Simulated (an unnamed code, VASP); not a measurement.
# Two plane-wave programs on CsB5

```
Cs B
1.0
     0.00000    3.62968    3.62968
     3.62968    0.00000    3.62968
     3.62968    3.62968    0.00000
Cs B
1 5
Direct
  0.00000 0.00000 0.00000
  0.75000 0.75000 0.75000
  0.41548 0.41548 0.75356
  0.41548 0.75356 0.41548
  0.75356 0.41548 0.41548
  0.41548 0.41548 0.41548
```

Change from the starting cell: species swapped into the HoCu5 type (F-43m, No. 216).

Alike in both runs: task relaxation of cell and atoms; functional PBE; k mesh 10 × 10 × 10; occupations gaussian, width 0.1 eV; no spin polarisation.

|  | VASP | unnamed code |
| --- | --- | --- |
| version | VASP 6.6.1 | unnamed code |
| potentials or method | VASP PAW PBE potentials, release 64 (Cs_sv, B) | scalar-relativistic, plane waves, PAW |
| plane-wave cutoff (eV) | 600 | 420 |
| valence electrons in the cell | 24 | 24 |

```tsv
	VASP	unnamed code	unnamed code less VASP
gap on the k mesh at the Fermi level, each at its own relaxed structure (eV)	none	none	-
relaxed volume (Å³/atom)	16.26	16.14	-0.120
relaxed cell length with the largest relative difference (Å)	5.167	5.154	-0.0127
```

A gap of «none» marks a metal or a gap that the smearing closes.

Spin-orbit coupling is left out, which matters for the levels of Cs.

Time and hardware:

|  | VASP | unnamed code |
| --- | --- | --- |
| wall time | not given | 12 s |
| run on | 1 core | 1 thread |
| processor | Intel Xeon Platinum 8375C (Ice Lake) | AMD EPYC 9R45 (Zen 5) |
| launch command | `mpirun -np 1 vasp_std > vasp.out` | `dft run input.yaml --threads 1 --pin off --max-ram 2048MiB --backend cpu --events-out ev --progress --plain --runs-dir out` |

Each run was timed once on a shared host, so it is rough. The unnamed code's time covers its whole relaxation, of 4 steps. The unnamed code was a development build.
